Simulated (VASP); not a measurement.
# LiIn (Fd-3m) in VASP: notebook, part 3 of 3

VASP 6.6.1.

### Step 5. Single point, r2SCAN

POSCAR

```
LiIn
1.0
    0.0000000000      3.3289010000      3.3289010000
    3.3289010000      0.0000000000      3.3289010000
    3.3289010000      3.3289010000      0.0000000000
Li In
2 2
Direct
    0.5000000000      0.5000000000      0.5000000000
    0.7500000000      0.7500000000      0.7500000000
    0.0000000000      0.0000000000      0.0000000000
    0.2500000000      0.2500000000      0.2500000000
```

INCAR.step1

```
PREC = Accurate
ENCUT = 520
ISMEAR = -1
SIGMA = 0.0859
LREAL = False
LASPH = True
NELM = 100
NBANDS = 24
GGA = PE
ALGO = Normal
EDIFF = 1E-4
LWAVE = True
LCHARG = False
```

INCAR.step2

```
PREC = Accurate
ENCUT = 520
EDIFF = 1E-6
ISMEAR = -1
SIGMA = 0.0859
LREAL = False
LASPH = True
NELM = 100
ALGO = Normal
ISIF = 2
LWAVE = False
LCHARG = False
METAGGA = R2SCAN
LMIXTAU = True
NBANDS = 24
ISTART = 1
```

KPOINTS

```
regular mesh
0
Gamma
  9 9 9
```

Potentials or basis: VASP PAW PBE potentials, release 64 (Li_sv, In_d).

Run with:

```bash
> cat potpaw_PBE.64/Li_sv/POTCAR potpaw_PBE.64/In_d/POTCAR > POTCAR
> cp INCAR.step1 INCAR
> mpirun -np 1 vasp_std > vasp.out
> cp INCAR.step2 INCAR
> mpirun -np 1 vasp_std > vasp.out
```

OUTCAR:

```text
PREC = Accurate
   ENCUT = 520
   EDIFF = 1E-6
   ISMEAR = -1
   LREAL = False
   LASPH = True
   NELM = 100
   ISIF = 2
   METAGGA = R2SCAN
   ISTART = 1

 ion  position               nearest neighbor table
   1  0.500  0.500  0.500-   4 2.88   4 2.88   4 2.88   4 2.88
   2  0.750  0.750  0.750-   3 2.88   3 2.88   3 2.88   3 2.88
   3  0.000  0.000  0.000-   2 2.88   2 2.88   2 2.88   2 2.88   4 2.88   4 2.88   4 2.88   4 2.88

   4  0.250  0.250  0.250-   3 2.88   3 2.88   3 2.88   1 2.88   3 2.88   1 2.88   1 2.88   1 2.88

  LATTYP: Found a face centered cubic cell.
 ALAT       =     6.6578020000

  Lattice vectors:

 A1 = (   0.0000000000,   3.3289010000,   3.3289010000)
 A2 = (   3.3289010000,   0.0000000000,   3.3289010000)
 A3 = (   3.3289010000,   3.3289010000,   0.0000000000)

Analysis of symmetry for initial positions (statically):
=====================================================================
 Subroutine PRICEL returns:
 Original cell was already a primitive cell.

 Routine SETGRP: Setting up the symmetry group for a
 face centered cubic supercell.

 Subroutine GETGRP returns: Found 48 space group operations
 (whereof 24 operations were pure point group operations)
 out of a pool of 48 trial point group operations.

The static configuration has the point symmetry T_d .
 The point group associated with its full space group is O_h .

Analysis of symmetry for dynamics (positions and initial velocities):
=====================================================================
 Subroutine PRICEL returns:
 Original cell was already a primitive cell.

 Routine SETGRP: Setting up the symmetry group for a
 face centered cubic supercell.

 Subroutine GETGRP returns: Found 48 space group operations
 (whereof 24 operations were pure point group operations)
 out of a pool of 48 trial point group operations.

The dynamic configuration has the point symmetry T_d .
 The point group associated with its full space group is O_h .

 Subroutine INISYM returns: Found 48 space group operations
 (whereof 24 operations are pure point group operations),
 and found     1 'primitive' translations

----------------------------------------------------------------------------------------

                                     Primitive cell

  volume of cell :      73.7790

  direct lattice vectors                    reciprocal lattice vectors
     0.000000000  3.328901000  3.328901000    -0.150199721  0.150199721  0.150199721
     3.328901000  0.000000000  3.328901000     0.150199721 -0.150199721  0.150199721
     3.328901000  3.328901000  0.000000000     0.150199721  0.150199721 -0.150199721

  length of vectors
     4.707776942  4.707776942  4.707776942     0.260153547  0.260153547  0.260153547

  position of ions in fractional coordinates (direct lattice)
     0.500000000  0.500000000  0.500000000
     0.750000000  0.750000000  0.750000000
     0.000000000  0.000000000  0.000000000
     0.250000000  0.250000000  0.250000000

  ion indices of the primitive-cell ions
   primitive index   ion index
                 1           1
                 2           2
                 3           3
                 4           4

----------------------------------------------------------------------------------------

 KPOINTS: regular mesh

Automatic generation of k-mesh.
 Grid dimensions read from file:
 generate k-points for:    9    9    9

 Generating k-lattice:

  Cartesian coordinates                     Fractional coordinates (reciprocal lattice)
    -0.016688858  0.016688858  0.016688858     0.111111111  0.000000000  0.000000000
     0.016688858 -0.016688858  0.016688858     0.000000000  0.111111111  0.000000000
     0.016688858  0.016688858 -0.016688858     0.000000000  0.000000000  0.111111111

  Length of vectors
     0.028905950  0.028905950  0.028905950

  Shift w.r.t. Gamma in fractional coordinates (k-lattice)
     0.000000000  0.000000000  0.000000000

 Subroutine IBZKPT returns following result:
 ===========================================

 Found     35 irreducible k-points:

 Following reciprocal coordinates:
            Coordinates               Weight
  0.000000  0.000000  0.000000      1.000000
  0.111111  0.000000  0.000000      8.000000
  0.222222  0.000000  0.000000      8.000000
  0.333333  0.000000  0.000000      8.000000
  0.444444  0.000000  0.000000      8.000000
  0.111111  0.111111  0.000000      6.000000
[... 16 lines left out ...]
 -0.333333  0.333333  0.000000     12.000000
  0.444444  0.444444  0.000000      6.000000
 [... further k-points ...]
   k-points           NKPTS =     35   k-points in BZ     NKDIM =     35   number of bands    NBANDS=     24
   number of dos      NEDOS =    301   number of ions     NIONS =      4
   total plane-waves  NPLWV =  46656
   dimension x,y,z NGX =    36 NGY =   36 NGZ =   36
   dimension x,y,z NGXF=    72 NGYF=   72 NGZF=   72
   ions per type =               2   2
   NGX,Y,Z   is equivalent  to a cutoff of  12.71, 12.71, 12.71 a.u.
   NGXF,Y,Z  is equivalent  to a cutoff of  25.43, 25.43, 25.43 a.u.
 SYSTEM =  unknown system
   PREC   = accura    normal or accurate (medium, high low for compatibility)
   ISTART =      1    job   : 0-new  1-cont  2-samecut
   ICHARG =      0    charge: 1-file 2-atom 10-const
   ISPIN  =      1    spin polarized calculation?
   LNONCOLLINEAR =      F non collinear calculations
   LSORBIT =      F    spin-orbit coupling
   LASPH  =      T    aspherical Exc in radial PAW
   ENCUT  =  520.0 eV  38.22 Ry    6.18 a.u.   8.75  8.75  8.75*2*pi/ulx,y,z
   NELM   =    100;   NELMIN=  2; NELMDL=  0     # of ELM steps
   EDIFF  = 0.1E-05   stopping-criterion for ELM
   LREAL  =      F    real-space projection
   EDIFFG = 0.1E-04   stopping-criterion for IOM
   NSW    =      0    number of steps for IOM
   IBRION =     -1    ionic relax: 0-MD 1-quasi-New 2-CG
   NFREE  =      0    steps in history (QN), initial steepest desc. (CG)
   ISIF   =      2    stress and relaxation
   ISYM   =      2    0-nonsym 1-usesym 2-fastsym
   POTIM  = 0.5000    time-step for ionic-motion
   TEBEG  =    0.0;   TEEND  =   0.0 temperature during run
   PSTRESS=    0.0 pullay stress
   NELECT =      32.0000    total number of electrons
   NUPDOWN=      -1.0000    fix difference up-down
   EMIN   =  10.00;   EMAX   =-10.00  energy-range for DOS
   EFERMI =   0.00;   METHOD = LEGACY
   ISMEAR =    -1;   SIGMA  =   0.09  broadening in eV -4-tet -1-fermi 0-gaus
   EFERMI_NEDOS =   21; number of points for ismear=-14 and -15
   IALGO  =     38    algorithm
   IMIX   =      4    mixing-type and parameters
     AMIX     =   0.40;   BMIX     =  1.00
     AMIX_MAG =   1.60;   BMIX_MAG =  1.00
  volume/ion in A,a.u.               =      18.44       124.47
  Fermi-wavevector in a.u.,A,eV,Ry     =   1.239217  2.341780 20.893898  1.535658
  Thomas-Fermi vector in A             =   2.373709
   LORBIT       =      0    0 simple, 1 ext, 2 COOP (PROOUT), +10 PAW based schemes
   METAGGA = R2SCAN    functional components
   LHFCALC =     F    Hartree Fock is set to
   AEXX    =    0.0000 exact exchange contribution
   IVDW    =     0    specifies the selected vdW correction
   LEPSILON=     F    determine dielectric tensor
   LRPA    =     F    only Hartree local field effects (RPA)
 non-spin polarized calculation
  energy-cutoff  :      520.00
  volume of cell :       73.78
 maximum number of plane-waves:      2005
   NGX = 17   NGY = 17   NGZ = 17

 number of electron      32.0000036 magnetization

 Free energy of the ion-electron system (eV)
  ---------------------------------------------------
  ext. energy  EPLUGINS =         0.00000000
  ---------------------------------------------------
  free energy    TOTEN  =       -51.35038095 eV

  energy without entropy =      -51.33663774  energy(sigma->0) =      -51.34350934

 E-fermi :   7.2883     XC(G=0): -10.4797

 val. band max:        7.2862984581   @ k =   0.4444   0.4444   0.0000
 cond. band min:       7.3434856532   @ k =  -0.4444   0.4444   0.0000
 fundamental gap:      0.0571871952
 Fermi energy:         7.2882810272

 k-point     1 :       0.0000    0.0000    0.0000
  band No.  band energies     occupation
      1     -42.3415      2.00000
      2     -42.3191      2.00000
      3      -8.8718      2.00000
      4      -8.8718      2.00000
      5      -8.8718      2.00000
      6      -8.8167      2.00000
[... 16 lines left out ...]
     23      11.0235      0.00000
     24      12.1556      0.00000
[... 598 lines left out ...]
      2     -42.3283      2.00000
      3      -8.9329      2.00000
      4      -8.9329      2.00000
      5      -8.8421      2.00000
      6      -8.7576      2.00000
[... 16 lines left out ...]
     23      16.1031      0.00000
     24      16.1668      0.00000

 [... further k-points ...]
[... 5 lines left out ...]
  --------------------------------------------------------------------------------------
  -------------------------------------------------------------------------------------
  Total        1.4367576      1.4367576      1.4367576     -0.0000000      0.0000000     -0.0000000
  in kB       31.2004926     31.2004926     31.2004926     -0.0000000      0.0000000     -0.0000000
  external PRESSURE =      31.2004926 kB  Pullay stress =       0.0000000 kB

 VOLUME and BASIS-vectors are now :
 -----------------------------------------------------------------------------
  energy-cutoff  :      520.00
  volume of cell :       73.78
      direct lattice vectors                 reciprocal lattice vectors
     0.000000000  3.328901000  3.328901000    -0.150199721  0.150199721  0.150199721
     3.328901000  0.000000000  3.328901000     0.150199721 -0.150199721  0.150199721
     3.328901000  3.328901000  0.000000000     0.150199721  0.150199721 -0.150199721

 POSITION                                       TOTAL-FORCE (eV/Angst)
 -----------------------------------------------------------------------------------
      3.32890      3.32890      3.32890         0.000000      0.000000      0.000000
      4.99335      4.99335      4.99335         0.000000      0.000000     -0.000000
      0.00000      0.00000      0.00000         0.000000      0.000000      0.000000
      1.66445      1.66445      1.66445        -0.000000     -0.000000     -0.000000
 -----------------------------------------------------------------------------------
    total drift:                                0.000000      0.000000      0.000000

  FREE ENERGIE OF THE ION-ELECTRON SYSTEM (eV)
  ---------------------------------------------------
  free  energy   TOTEN  =       -51.3503809484 eV

  energy  without entropy=      -51.3366377409  energy(sigma->0) =      -51.34350934
```

Run time: 2 min. Hardware: 1 thread of Intel Xeon Platinum 8559C (Emerald Rapids), shared host; peak memory 0.24 GiB.

What came out:

```
Free energy            : -51.3504 eV
Band gap on the k mesh : zero (bands 16 and 17 overlap by 0.49 eV)
```

Caveat: the cutoff is under 1.25 times the usual one of these potentials, so pressure, stress and relaxed cells hold a basis-set (Pulay) error; the PAW data sets were made with another functional, which shifts forces and pressure a little; spin-orbit coupling is left out, which moves the levels of the heavy elements.

### Step 6. Single point, r2SCAN

POSCAR is that of step 5.

INCAR.step1

```
PREC = Accurate
ENCUT = 520
ISMEAR = -1
SIGMA = 0.0859
LREAL = F
LASPH = T
NELM = 100
NBANDS = 24
ISYM = 0
GGA = PE
ALGO = Normal
EDIFF = 1E-4
LWAVE = T
LCHARG = F
```

INCAR.step2

```
PREC = Accurate
ENCUT = 520
EDIFF = 1E-6
ISMEAR = -1
SIGMA = 0.0859
LREAL = F
LASPH = T
NELM = 100
ALGO = Normal
ISIF = 2
LWAVE = F
LCHARG = F
METAGGA = R2SCAN
LMIXTAU = T
NBANDS = 24
ISYM = 0
ISTART = 1
```

KPOINTS

```
regular mesh
0
Gamma
  5 5 5
```

Potentials or basis: VASP PAW PBE potentials, release 64 (Li_sv, In_d).

Run with:

```bash
> cat potpaw_PBE.64/Li_sv/POTCAR potpaw_PBE.64/In_d/POTCAR > POTCAR
> cp INCAR.step1 INCAR
> mpirun -np 1 vasp_std > vasp.out
> cp INCAR.step2 INCAR
> mpirun -np 1 vasp_std > vasp.out
```

OUTCAR:

```text
PREC = Accurate
   ENCUT = 520
   EDIFF = 1E-6
   ISMEAR = -1
   LREAL = F
   LASPH = T
   NELM = 100
   ISIF = 2
   METAGGA = R2SCAN
   ISYM = 0
   ISTART = 1

 ion  position               nearest neighbor table
   1  0.500  0.500  0.500-   4 2.88   4 2.88   4 2.88   4 2.88
   2  0.750  0.750  0.750-   3 2.88   3 2.88   3 2.88   3 2.88
   3  0.000  0.000  0.000-   2 2.88   2 2.88   2 2.88   2 2.88   4 2.88   4 2.88   4 2.88   4 2.88

   4  0.250  0.250  0.250-   3 2.88   3 2.88   3 2.88   1 2.88   3 2.88   1 2.88   1 2.88   1 2.88

[... 801 lines left out ...]
     24      16.5075      0.00000

 [... further k-points ...]
[... 5 lines left out ...]
  --------------------------------------------------------------------------------------
  -------------------------------------------------------------------------------------
  Total        1.3622338      1.3622367      1.3622281      0.0002758      0.0002850      0.0002775
  in kB       29.5821402     29.5822031     29.5820172      0.0059883      0.0061898      0.0060263
  external PRESSURE =      29.5821202 kB  Pullay stress =       0.0000000 kB

 VOLUME and BASIS-vectors are now :
 -----------------------------------------------------------------------------
  energy-cutoff  :      520.00
  volume of cell :       73.78
      direct lattice vectors                 reciprocal lattice vectors
     0.000000000  3.328901000  3.328901000    -0.150199721  0.150199721  0.150199721
     3.328901000  0.000000000  3.328901000     0.150199721 -0.150199721  0.150199721
     3.328901000  3.328901000  0.000000000     0.150199721  0.150199721 -0.150199721

 POSITION                                       TOTAL-FORCE (eV/Angst)
 -----------------------------------------------------------------------------------
      3.32890      3.32890      3.32890         0.000007      0.000008      0.000011
      4.99335      4.99335      4.99335        -0.000007     -0.000008     -0.000012
      0.00000      0.00000      0.00000         0.000162      0.000157      0.000155
      1.66445      1.66445      1.66445        -0.000162     -0.000157     -0.000154
 -----------------------------------------------------------------------------------
    total drift:                               -0.000002     -0.000005     -0.000007

  FREE ENERGIE OF THE ION-ELECTRON SYSTEM (eV)
  ---------------------------------------------------
  free  energy   TOTEN  =       -51.2714236465 eV

  energy  without entropy=      -51.2583490920  energy(sigma->0) =      -51.26488637
```

OUTCAR.step1:

```text
PREC = Accurate
   ENCUT = 520
   ISMEAR = -1
   LREAL = F
   LASPH = T
[... 838 lines left out ...]
      3.32890      3.32890      3.32890        -0.000028     -0.000044     -0.000011
      4.99335      4.99335      4.99335         0.000018      0.000025     -0.000010
      0.00000      0.00000      0.00000        -0.000059      0.000021     -0.000023
      1.66445      1.66445      1.66445         0.000069     -0.000002      0.000044
 -----------------------------------------------------------------------------------
    total drift:                               -0.000012     -0.000008     -0.000014

  FREE ENERGIE OF THE ION-ELECTRON SYSTEM (eV)
  ---------------------------------------------------
  free  energy   TOTEN  =        -9.8203273795 eV

  energy  without entropy=       -9.7990039953  energy(sigma->0) =       -9.80966569
```

OSZICAR.step1:

```text
N       E                     dE             d eps       ncg     rms          rms(c)
DAV:   1     0.265725315930E+03    0.26573E+03   -0.14807E+04  3024   0.171E+03
DAV:   2     0.154972010811E+02   -0.25023E+03   -0.24177E+03  3120   0.411E+02
DAV:   3    -0.745779315891E+01   -0.22955E+02   -0.22666E+02  4792   0.122E+02
DAV:   4    -0.987586344079E+01   -0.24181E+01   -0.23762E+01  5304   0.315E+01
DAV:   5    -0.100287445908E+02   -0.15288E+00   -0.15280E+00  4296   0.486E+00    0.596E+00
DAV:   6    -0.985177909398E+01    0.17697E+00   -0.35702E-01  3992   0.917E+00    0.281E+00
DAV:   7    -0.982289414811E+01    0.28885E-01   -0.84897E-02  4496   0.382E+00    0.699E-01
DAV:   8    -0.982057482927E+01    0.23193E-02   -0.81847E-03  4984   0.100E+00    0.306E-01
DAV:   9    -0.982032588602E+01    0.24894E-03   -0.86534E-04  4296   0.246E-01    0.519E-02
DAV:  10    -0.982032737952E+01   -0.14935E-05   -0.91436E-05  2944   0.693E-02
   1 F= -.98203274E+01 E0= -.98096657E+01  d E =-.213234E-01
```

Run time: 7.4 min. Hardware: 1 thread of Intel Xeon Platinum 8488C (Sapphire Rapids), shared host; peak memory 0.27 GiB.

What came out:

| Property | Result |
| --- | --- |
| Free energy | -51.2714 eV |
| Band gap on the k mesh | zero (bands 16 and 17 overlap by 0.47 eV) |

Caveat: the cutoff is under 1.25 times the usual one of these potentials, so pressure, stress and relaxed cells hold a basis-set (Pulay) error; the PAW data sets were made with another functional, which shifts forces and pressure a little; spin-orbit coupling is left out, which moves the levels of the heavy elements.

### Step 7. The runs side by side

```csv
level,spin,k mesh,smearing,gap on the mesh (eV)
r2SCAN,off,5 × 5 × 5,fermi-dirac 0.0859 eV,none
r2SCAN+D4,off,5 × 5 × 5,fermi-dirac 0.0859 eV,none
r2SCAN,collinear,5 × 5 × 5,methfessel-paxton 0.15 eV,none
r2SCAN,off,9 × 9 × 9,fermi-dirac 0.0859 eV,none
```

Alike in all rows: task single point; potentials or basis VASP PAW PBE potentials, release 64 (Li_sv, In_d); cell as given; cutoff (eV) 520.

Caveats: the cutoff is under 1.25 times the usual one of these potentials, so pressure, stress and relaxed cells hold a basis-set (Pulay) error; the PAW data sets were made with another functional, which shifts forces and pressure a little; spin-orbit coupling is left out, which moves the levels of the heavy elements.

Absolute energies hang on the potentials; compare differences alone.
